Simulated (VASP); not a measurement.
Calculation: PBE GGA, VASP's PBE PAW potentials (set 64) (plane waves; VASP).

The input files of a VASP run:

### POSCAR
```
PbTiO3
1
    3.9000000000     0.0000000000     0.0000000000
    0.0000000000     3.9000000000     0.0000000000
    0.0000000000     0.0000000000     4.1500000000
Ti Pb O
1 1 3
Direct
  0.5000000000   0.5000000000   0.5380000000
  0.0000000000   0.0000000000   0.0000000000
  0.5000000000   0.5000000000   0.1120000000
  0.0000000000   0.5000000000   0.6120000000
  0.5000000000   0.0000000000   0.6120000000
```

KPOINTS:
```
kpoints
0
G
  5 5 4
0 0 0
```

### INCAR
```
# general
SYSTEM   =  PbTiO3
PREC     =  Accurate
ENCUT    =  400
LREAL    =  F
LASPH    =  T

# electronic loop
EDIFF    =  1E-6
NELM     =  100
ALGO     =  Normal
LMAXMIX  =  4

# smearing
ISMEAR   =  -1
SIGMA    =  0.05

# functional
GGA      =  PE

# ions
ISIF     =  2

# output
LWAVE    =  F
LCHARG   =  F
```

POTCAR, in this order: Ti_sv Pb_d O (PBE.64 set). Program: vasp_std.

What VASP printed:

**OSZICAR**
```
       N       E                     dE             d eps       ncg     rms          rms(c)
DAV:   1     0.534010972365E+03    0.53401E+03   -0.19829E+04   944   0.175E+03
DAV:   2     0.370144825104E+02   -0.49700E+03   -0.48490E+03   992   0.511E+02
DAV:   3    -0.434693331708E+02   -0.80484E+02   -0.79227E+02  1404   0.202E+02
DAV:   4    -0.477678747424E+02   -0.42985E+01   -0.42917E+01  1320   0.436E+01
DAV:   5    -0.479885948441E+02   -0.22072E+00   -0.22063E+00  1420   0.802E+00    0.246E+01
DAV:   6    -0.382413763265E+02    0.97472E+01   -0.74056E+01  1484   0.754E+01    0.102E+01
DAV:   7    -0.380387948816E+02    0.20258E+00   -0.16766E+01  1286   0.301E+01    0.717E+00
DAV:   8    -0.378629818009E+02    0.17581E+00   -0.97268E-01  1084   0.952E+00    0.329E+00
DAV:   9    -0.378795210526E+02   -0.16539E-01   -0.44642E-01  1398   0.536E+00    0.136E+00
DAV:  10    -0.378632577029E+02    0.16263E-01   -0.16518E-01  1312   0.349E+00    0.408E-01
DAV:  11    -0.378629752002E+02    0.28250E-03   -0.11319E-02  1438   0.985E-01    0.251E-01
DAV:  12    -0.378622554840E+02    0.71972E-03   -0.74027E-03  1240   0.554E-01    0.534E-02
DAV:  13    -0.378622739975E+02   -0.18513E-04   -0.53712E-04  1238   0.190E-01    0.263E-02
DAV:  14    -0.378622628298E+02    0.11168E-04   -0.14877E-04  1452   0.136E-01    0.992E-03
DAV:  15    -0.378622643120E+02   -0.14822E-05   -0.20902E-05  1280   0.340E-02    0.554E-03
DAV:  16    -0.378622643534E+02   -0.41360E-07   -0.11749E-05  1146   0.333E-02    0.659E-03
DAV:  17    -0.378622638152E+02    0.53819E-06   -0.48460E-06  1000   0.192E-02
   1 F= -.37862264E+02 E0= -.37862264E+02  d E =-.186902E-09
```

OUTCAR:
```
------------------------ aborting loop because EDIFF is reached ----------------------------------------
  FORCE on cell =-STRESS in cart. coord.  units (eV):
  Direction    XX          YY          ZZ          XY          YZ          ZX
  --------------------------------------------------------------------------------------
  Total       -0.0101806     -0.0101806      0.6374177      0.0000000      0.0000000      0.0000000
  in kB       -0.2584074     -0.2584074     16.1792120      0.0000000      0.0000000      0.0000000
  external PRESSURE =       5.2207991 kB  Pullay stress =       0.0000000 kB
  volume of cell :       63.12
      direct lattice vectors                 reciprocal lattice vectors
     3.900000000  0.000000000  0.000000000     0.256410256  0.000000000  0.000000000
     0.000000000  3.900000000  0.000000000     0.000000000  0.256410256  0.000000000
     0.000000000  0.000000000  4.150000000     0.000000000  0.000000000  0.240963855
 POSITION                                       TOTAL-FORCE (eV/Angst)
 -----------------------------------------------------------------------------------
      1.95000      1.95000      2.23270        -0.000000     -0.000000      0.142541
      0.00000      0.00000      0.00000        -0.000000      0.000000      0.084586
      1.95000      1.95000      0.46480        -0.000000     -0.000000     -0.422800
      0.00000      1.95000      2.53980         0.000000      0.000000      0.097836
      1.95000      0.00000      2.53980        -0.000000      0.000000      0.097836
 -----------------------------------------------------------------------------------
    total drift:                                0.000000      0.000000      0.000650
  FREE ENERGIE OF THE ION-ELECTRON SYSTEM (eV)
  ---------------------------------------------------
  free  energy   TOTEN  =       -37.8622638152 eV

  energy  without entropy=      -37.8622638150  energy(sigma->0) =      -37.86226382
```
(Selected blocks of OUTCAR.)

**OUTCAR**
```
 val. band max:        5.8098052366   @ k =   0.4000   0.0000   0.0000

 cond. band min:       7.8809444151   @ k =   0.0000   0.0000   0.5000


 Fermi energy:         6.8578711987

 k-point     1 :       0.0000    0.0000    0.0000
  band No.  band energies     occupation
      1     -50.6563      2.00000
      2     -27.0236      2.00000
      3     -26.8957      2.00000
      4     -26.8957      2.00000
      5     -11.9746      2.00000
      6     -10.9580      2.00000
      7     -10.7620      2.00000
      8      -9.4043      2.00000
      9      -9.4043      2.00000
     10      -9.3740      2.00000
     11      -9.3031      2.00000
     12      -9.1899      2.00000
     13      -0.0081      2.00000
     14       2.1937      2.00000
     15       2.1937      2.00000
     16       2.6215      2.00000
     17       3.8723      2.00000
     18       3.8723      2.00000
     19       4.2816      2.00000
     20       4.3221      2.00000
     21       4.7650      2.00000
     22       4.7650      2.00000
     23       7.8826      0.00000
     24       8.9034      0.00000
     25       8.9034      0.00000
     26      10.4261      0.00000

 k-point     2 :       0.2000    0.0000    0.0000
  band No.  band energies     occupation
      1     -50.6558      2.00000
      2     -27.0226      2.00000
      3     -26.9194      2.00000
      4     -26.8948      2.00000
      5     -11.7984      2.00000
      6     -10.9249      2.00000
      7     -10.7352      2.00000
      8      -9.4342      2.00000
      9      -9.4024      2.00000
     10      -9.3901      2.00000
     11      -9.2911      2.00000
     12      -9.1735      2.00000
     13      -0.4895      2.00000
     14       2.1664      2.00000
     15       2.3450      2.00000
     16       2.4886      2.00000
     17       3.9070      2.00000
     18       3.9525      2.00000
     19       4.2576      2.00000
     20       4.2767      2.00000
     21       4.3388      2.00000
     22       4.7944      2.00000
...
```

At this cut-off the stress carries a Pulay error, which pulls relaxed volumes low. Unless said otherwise, spin-orbit coupling is left out, though it shifts the bands of the heavy elements here.

The structure is a typed PbTiO3 crystal (P4mm). The cell was not relaxed at this level.
